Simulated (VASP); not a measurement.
# From one sheet to two: 1T-TiS2 monolayer, part 4 of 7

What are the lattice, gap and band positions of 1T-TiS2 monolayer, and what does a second sheet change?

VASP 6.6.1; r2SCAN with rVV10, no spin polarisation; plane waves and PAW (Ti, S).

So far, gap on the k-mesh (eV): step 2 (relaxing the monolayer) 0.182; step 3 (a second relaxation) 0.182.

### Step 5. The slab in a field, field -0.1

A field across the slab, with the atoms held, gives the electronic response: the dipole changes linearly with the field, and the energy has a linear term from the slab's own dipole and a quadratic one from its polarisability.

The input, INCAR:

```
SYSTEM = TiS2
PREC = Normal
ENCUT = 350
EDIFF = 1E-06
NELM = 120
ISMEAR = 0
SIGMA = 0.03
LREAL = .FALSE.
ALGO = Normal
METAGGA = R2SCAN
LUSE_VDW = .TRUE.
IVDW_NL = 2
BPARAM = 11.95
CPARAM = 0.0093
LASPH = .TRUE.
NBANDS = 14
LORBIT = 11
LWAVE = .FALSE.
LCHARG = .FALSE.
KPAR = 4
IDIPOL = 3
LDIPOL = .TRUE.
DIPOL = 0.5 0.5 0.5
EFIELD = -0.1
```

The input, POSCAR:

```
TiS2
1.0
    3.4025475763      0.0000000000      0.0000000000
   -1.7012737881      2.9466926386      0.0000000000
    0.0000000000      0.0000000000     22.0000000000
Ti S
1 2
Direct
    0.0000000000      0.0000000000      0.5000000000
    0.3333333333      0.6666666667      0.4358813921
    0.6666666667      0.3333333333      0.5641186079
```

The input, KPOINTS:

```
Automatic mesh
0
Gamma
12 12 1
0 0 0
```

Potentials, in the order of the species: Ti and S (PBE family, release 64).

Started as:

```sh
$ mpirun -np 4 vasp_std
```

The log of the run:

```text
[... set-up lines as in an earlier step ...]
 entering main loop
       N       E                     dE             d eps       ncg     rms          rms(c)
Total rVV10 correction in eV:      0.5053866    20.5150460
Total rVV10 correction in eV:      0.5053866    20.5150460
Total rVV10 correction in eV:      0.5053866    20.5150460
Total rVV10 correction in eV:      0.5053866    20.5150460
DAV:   1     0.963462018318E+02    0.96346E+02   -0.41439E+03   532   0.604E+02
DAV:   2    -0.200686885104E+02   -0.11641E+03   -0.10754E+03   778   0.156E+02
DAV:   3    -0.385617246079E+02   -0.18493E+02   -0.17948E+02   714   0.718E+01
DAV:   4    -0.391232255923E+02   -0.56150E+00   -0.56099E+00   694   0.148E+01
DAV:   5    -0.391373001272E+02   -0.14075E-01   -0.14073E-01   770   0.244E+00    0.181E+01
Total rVV10 correction in eV:      0.5114614    20.5163834
Total rVV10 correction in eV:      0.5114614    20.5163834
Total rVV10 correction in eV:      0.5114614    20.5163834
Total rVV10 correction in eV:      0.5114614    20.5163834
DAV:   6    -0.331779819055E+02    0.59593E+01   -0.86062E+00   694   0.355E+01    0.940E+00
Total rVV10 correction in eV:      0.5066844    20.5184456
Total rVV10 correction in eV:      0.5066844    20.5184456
Total rVV10 correction in eV:      0.5066844    20.5184456
Total rVV10 correction in eV:      0.5066844    20.5184456
DAV:   7    -0.331899964331E+02   -0.12015E-01   -0.43972E+00   696   0.330E+01    0.808E+00
Total rVV10 correction in eV:      0.5076620    20.5166691
Total rVV10 correction in eV:      0.5076620    20.5166691
Total rVV10 correction in eV:      0.5076620    20.5166691
Total rVV10 correction in eV:      0.5076620    20.5166691
DAV:   8    -0.328569087182E+02    0.33309E+00   -0.12479E+00   554   0.191E+01    0.375E+00
Total rVV10 correction in eV:      0.5077587    20.5174128
Total rVV10 correction in eV:      0.5077587    20.5174128
Total rVV10 correction in eV:      0.5077587    20.5174128
Total rVV10 correction in eV:      0.5077587    20.5174128
DAV:   9    -0.326923510361E+02    0.16456E+00   -0.49811E-01   664   0.123E+01    0.125E+00
Total rVV10 correction in eV:      0.5080910    20.5171423
Total rVV10 correction in eV:      0.5080910    20.5171423
Total rVV10 correction in eV:      0.5080910    20.5171423
Total rVV10 correction in eV:      0.5080910    20.5171423
DAV:  10    -0.326731951004E+02    0.19156E-01   -0.53053E-02   638   0.261E+00    0.590E-01
Total rVV10 correction in eV:      0.5085241    20.5171443
Total rVV10 correction in eV:      0.5085241    20.5171443
Total rVV10 correction in eV:      0.5085241    20.5171443
Total rVV10 correction in eV:      0.5085241    20.5171443
DAV:  11    -0.326729794820E+02    0.21562E-03   -0.31611E-03   714   0.369E-01    0.487E-01
Total rVV10 correction in eV:      0.5110139    20.5172258
Total rVV10 correction in eV:      0.5110139    20.5172258
Total rVV10 correction in eV:      0.5110139    20.5172258
Total rVV10 correction in eV:      0.5110139    20.5172258
DAV:  12    -0.326740312515E+02   -0.10518E-02   -0.12573E-02   738   0.148E+00    0.516E-01
Total rVV10 correction in eV:      0.5110515    20.5171314
Total rVV10 correction in eV:      0.5110515    20.5171314
Total rVV10 correction in eV:      0.5110515    20.5171314
Total rVV10 correction in eV:      0.5110515    20.5171314
DAV:  13    -0.326720902264E+02    0.19410E-02   -0.36938E-03   674   0.892E-01    0.287E-01
Total rVV10 correction in eV:      0.5111921    20.5168907
Total rVV10 correction in eV:      0.5111921    20.5168907
Total rVV10 correction in eV:      0.5111921    20.5168907
Total rVV10 correction in eV:      0.5111921    20.5168907
DAV:  14    -0.326726479761E+02   -0.55775E-03   -0.11449E-03   612   0.245E-01    0.114E-01
Total rVV10 correction in eV:      0.5116043    20.5165678
Total rVV10 correction in eV:      0.5116043    20.5165678
Total rVV10 correction in eV:      0.5116043    20.5165678
Total rVV10 correction in eV:      0.5116043    20.5165678
DAV:  15    -0.326733421586E+02   -0.69418E-03   -0.46254E-04   604   0.159E-01    0.259E-01
Total rVV10 correction in eV:      0.5117678    20.5164536
Total rVV10 correction in eV:      0.5117678    20.5164536
Total rVV10 correction in eV:      0.5117678    20.5164536
Total rVV10 correction in eV:      0.5117678    20.5164536
DAV:  16    -0.326735240124E+02   -0.18185E-03   -0.85489E-05   652   0.669E-02    0.293E-01
Total rVV10 correction in eV:      0.5120007    20.5163762
Total rVV10 correction in eV:      0.5120007    20.5163762
Total rVV10 correction in eV:      0.5120007    20.5163762
Total rVV10 correction in eV:      0.5120007    20.5163762
DAV:  17    -0.326734229228E+02    0.10109E-03   -0.13760E-04   568   0.799E-02    0.154E-01
Total rVV10 correction in eV:      0.5129868    20.5158852
Total rVV10 correction in eV:      0.5129868    20.5158852
Total rVV10 correction in eV:      0.5129868    20.5158852
Total rVV10 correction in eV:      0.5129868    20.5158852
DAV:  18    -0.326737874404E+02   -0.36452E-03   -0.47676E-04   532   0.113E-01    0.465E-02
Total rVV10 correction in eV:      0.5130018    20.5158440
Total rVV10 correction in eV:      0.5130018    20.5158440
Total rVV10 correction in eV:      0.5130018    20.5158440
Total rVV10 correction in eV:      0.5130018    20.5158440
DAV:  19    -0.326738277168E+02   -0.40276E-04   -0.16434E-05   568   0.339E-02    0.583E-02
Total rVV10 correction in eV:      0.5130533    20.5157709
Total rVV10 correction in eV:      0.5130533    20.5157709
Total rVV10 correction in eV:      0.5130533    20.5157709
Total rVV10 correction in eV:      0.5130533    20.5157709
DAV:  20    -0.326738708030E+02   -0.43086E-04   -0.30930E-06   622   0.144E-02    0.573E-02
Total rVV10 correction in eV:      0.5135302    20.5152522
Total rVV10 correction in eV:      0.5135302    20.5152522
Total rVV10 correction in eV:      0.5135302    20.5152522
Total rVV10 correction in eV:      0.5135302    20.5152522
DAV:  21    -0.326743799893E+02   -0.50919E-03   -0.14512E-04   610   0.653E-02    0.509E-02
Total rVV10 correction in eV:      0.5135635    20.5152310
Total rVV10 correction in eV:      0.5135635    20.5152310
Total rVV10 correction in eV:      0.5135635    20.5152310
Total rVV10 correction in eV:      0.5135635    20.5152310
DAV:  22    -0.326743935174E+02   -0.13528E-04   -0.96211E-06   700   0.198E-02    0.239E-02
Total rVV10 correction in eV:      0.5135559    20.5152088
Total rVV10 correction in eV:      0.5135559    20.5152088
Total rVV10 correction in eV:      0.5135559    20.5152088
Total rVV10 correction in eV:      0.5135559    20.5152088
DAV:  23    -0.326744094013E+02   -0.15884E-04   -0.11757E-06   572   0.103E-02    0.172E-02
Total rVV10 correction in eV:      0.5135146    20.5150867
Total rVV10 correction in eV:      0.5135146    20.5150867
Total rVV10 correction in eV:      0.5135146    20.5150867
Total rVV10 correction in eV:      0.5135146    20.5150867
DAV:  24    -0.326744898482E+02   -0.80447E-04   -0.62417E-06   616   0.210E-02    0.681E-03
Total rVV10 correction in eV:      0.5134921    20.5150621
Total rVV10 correction in eV:      0.5134921    20.5150621
Total rVV10 correction in eV:      0.5134921    20.5150621
Total rVV10 correction in eV:      0.5134921    20.5150621
DAV:  25    -0.326744993298E+02   -0.94816E-05   -0.10277E-06   584   0.102E-02    0.410E-03
Total rVV10 correction in eV:      0.5134807    20.5150491
Total rVV10 correction in eV:      0.5134807    20.5150491
Total rVV10 correction in eV:      0.5134807    20.5150491
Total rVV10 correction in eV:      0.5134807    20.5150491
DAV:  26    -0.326745016310E+02   -0.23012E-05   -0.93235E-07   516   0.107E-02    0.302E-03
Total rVV10 correction in eV:      0.5134792    20.5150463
Total rVV10 correction in eV:      0.5134792    20.5150463
Total rVV10 correction in eV:      0.5134792    20.5150463
Total rVV10 correction in eV:      0.5134792    20.5150463
DAV:  27    -0.326745036759E+02   -0.20449E-05   -0.30414E-07   468   0.496E-03    0.224E-03
Total rVV10 correction in eV:      0.5134798    20.5150466
Total rVV10 correction in eV:      0.5134798    20.5150466
Total rVV10 correction in eV:      0.5134798    20.5150466
Total rVV10 correction in eV:      0.5134798    20.5150466
DAV:  28    -0.326745043916E+02   -0.71569E-06   -0.88727E-08   470   0.284E-03
Total rVV10 correction in eV:      0.5134824    20.5150508
Total rVV10 correction in eV:      0.5134824    20.5150508
Total rVV10 correction in eV:      0.5134824    20.5150508
Total rVV10 correction in eV:      0.5134824    20.5150508
Total rVV10 correction in eV:      0.5134810    20.5150481
Total rVV10 correction in eV:      0.5134810    20.5150481
Total rVV10 correction in eV:      0.5134810    20.5150481
Total rVV10 correction in eV:      0.5134810    20.5150481
   1 F= -.32674504E+02 E0= -.32674504E+02  d E =-.564599E-07
```

Wall time 2.2 min (4 MPI ranks of AMD EPYC 7R43, shared host); peak memory 1.1 GiB.

OUTCAR, selected parts (step 5):

```text
   NELECT =      16.0000    total number of electrons

 dipolmoment           0.000000      0.000000     -0.026364 electrons x Angstroem

 E-fermi :  -3.3929

 k-point     1 :       0.0000    0.0000    0.0000
  band No.  band energies     occupation
    ...
      4      -6.4912      2.00000
      5      -6.4911      2.00000
      6      -4.9608      2.00000
      7      -3.4831      1.99998
      8      -3.4831      1.99998
      9      -2.9663      0.00000
     10      -2.9663      0.00000
     11      -2.2291      0.00000
     12       0.2762      0.00000
     13       0.2762      0.00000
    ...

  Total       -0.0228003     -0.0228003     -0.0496984     -0.0000000      0.0000000     -0.0000000
  in kB       -0.1656109     -0.1656109     -0.3609865     -0.0000000      0.0000000     -0.0000000
  external PRESSURE =      -0.2307361 kB  Pullay stress =       0.0000000 kB

 POSITION                                       TOTAL-FORCE (eV/Angst)
 -----------------------------------------------------------------------------------
      0.00000      0.00000     11.00000        -0.000000      0.000000      0.031899
     -0.00000      1.96446      9.58939        -0.000000      0.000000     -0.002360
      1.70127      0.98223     12.41061         0.000000     -0.000000     -0.029539
 -----------------------------------------------------------------------------------
    total drift:                               -0.000005      0.000001      0.000024

  FREE ENERGIE OF THE ION-ELECTRON SYSTEM (eV)
  ---------------------------------------------------
  free  energy   TOTEN  =       -32.6745043916 eV

  energy  without entropy=      -32.6745043351  energy(sigma->0) =      -32.67450436

 vacuum level on the upper side and lower side of the slab         3.394         1.767

[... 8 parts as in an earlier step ...]

[... 9 further parts left out ...]
```

Numbers from this step:

```
electronic steps               : 28
dipole moment                  : 0, 0, -0.02636 e·Å
gap on the k-mesh              : 0.1823 eV
least direct gap on the k-mesh : 0.5168 eV
```

VASP counts the dipole in electrons times Å, so a positive number points the physical dipole along −c. A positive EFIELD is likewise a physical field along −c.

Energy at zero smearing: -32.67450 eV.

### Step 6. The slab in a field, field 0.1

INCAR: that of step 5 with these lines changed.

```diff
@@ -23,2 +23,2 @@
 DIPOL = 0.5 0.5 0.5
-EFIELD = -0.1
+EFIELD = 0.1
```

POSCAR is that of step 5.

KPOINTS is that of step 5.

Started as:

```sh
$ mpirun -np 4 vasp_std
```

The log of the run:

```text
[... set-up lines as in an earlier step ...]
 entering main loop
       N       E                     dE             d eps       ncg     rms          rms(c)
Total rVV10 correction in eV:      0.5053866    20.5150460
Total rVV10 correction in eV:      0.5053866    20.5150460
Total rVV10 correction in eV:      0.5053866    20.5150460
Total rVV10 correction in eV:      0.5053866    20.5150460
DAV:   1     0.963336076722E+02    0.96334E+02   -0.41444E+03   532   0.604E+02
DAV:   2    -0.199900585530E+02   -0.11632E+03   -0.10686E+03   756   0.156E+02
DAV:   3    -0.385749165533E+02   -0.18585E+02   -0.17983E+02   720   0.727E+01
DAV:   4    -0.391231704107E+02   -0.54825E+00   -0.54783E+00   694   0.152E+01
DAV:   5    -0.391373469837E+02   -0.14177E-01   -0.14176E-01   764   0.247E+00    0.181E+01
Total rVV10 correction in eV:      0.5114604    20.5163831
Total rVV10 correction in eV:      0.5114604    20.5163831
Total rVV10 correction in eV:      0.5114604    20.5163831
Total rVV10 correction in eV:      0.5114604    20.5163831
[...]
Total rVV10 correction in eV:      0.5134816    20.5150490
DAV:  26    -0.326745018204E+02   -0.32124E-05   -0.85866E-07   524   0.103E-02    0.212E-03
Total rVV10 correction in eV:      0.5134796    20.5150465
Total rVV10 correction in eV:      0.5134796    20.5150465
Total rVV10 correction in eV:      0.5134796    20.5150465
Total rVV10 correction in eV:      0.5134796    20.5150465
DAV:  27    -0.326745039030E+02   -0.20825E-05   -0.28285E-07   492   0.493E-03    0.215E-03
Total rVV10 correction in eV:      0.5134799    20.5150470
Total rVV10 correction in eV:      0.5134799    20.5150470
Total rVV10 correction in eV:      0.5134799    20.5150470
Total rVV10 correction in eV:      0.5134799    20.5150470
DAV:  28    -0.326745046273E+02   -0.72434E-06   -0.11734E-07   422   0.348E-03
Total rVV10 correction in eV:      0.5134822    20.5150508
Total rVV10 correction in eV:      0.5134822    20.5150508
Total rVV10 correction in eV:      0.5134822    20.5150508
Total rVV10 correction in eV:      0.5134822    20.5150508
Total rVV10 correction in eV:      0.5134810    20.5150482
Total rVV10 correction in eV:      0.5134810    20.5150482
Total rVV10 correction in eV:      0.5134810    20.5150482
Total rVV10 correction in eV:      0.5134810    20.5150482
   1 F= -.32674505E+02 E0= -.32674505E+02  d E =-.562236E-07
```

Run time: 2.2 min. Hardware: 4 MPI ranks; peak memory 1.1 GiB; 7 min of CPU time.

From OUTCAR (step 6):

```text
  Total       -0.0229426     -0.0229426     -0.0500055     -0.0000000      0.0000000     -0.0000000
  in kB       -0.1666444     -0.1666444     -0.3632176     -0.0000000      0.0000000     -0.0000000
  external PRESSURE =      -0.2321688 kB  Pullay stress =       0.0000000 kB

 POSITION                                       TOTAL-FORCE (eV/Angst)
 -----------------------------------------------------------------------------------
      0.00000      0.00000     11.00000        -0.000000      0.000000     -0.031902
     -0.00000      1.96446      9.58939         0.000000     -0.000000      0.029483
      1.70127      0.98223     12.41061        -0.000000      0.000000      0.002419
 -----------------------------------------------------------------------------------
    total drift:                                0.000005     -0.000002     -0.000051

  FREE ENERGIE OF THE ION-ELECTRON SYSTEM (eV)
  ---------------------------------------------------
  free  energy   TOTEN  =       -32.6745046273 eV

  energy  without entropy=      -32.6745045711  energy(sigma->0) =      -32.67450460

[... 2 parts as in an earlier step ...]

[... 1 further part left out ...]
[key lines of the parts left out:]
E-fermi :  -3.3929
```

Numbers from this step:

```
dipole moment                  : 0, 0, 0.02636 e·Å
least direct gap on the k-mesh : 0.5169 eV
```

Energy at zero smearing: -32.67450 eV.

(Continued in part 5 of 7.)

[Lines on the potential files, build, host, timing and source positions are cut from VASP's logs without a mark.]

[Logs are printed without paths, hosts, clocks, repeated set-up lines and the standing remarks that a program may print on its own settings, such as how far it seeks lower states.]

[Hosts, paths, dates, database ids (printed as entryN), source tags and the programs' standing remarks are cut or masked in the printed files.]

[Runs that stopped without an error message from VASP are left out.]

[In band tables of VASP the shares of atoms and orbitals are scaled to a sum of 1 inside the atoms' spheres.]
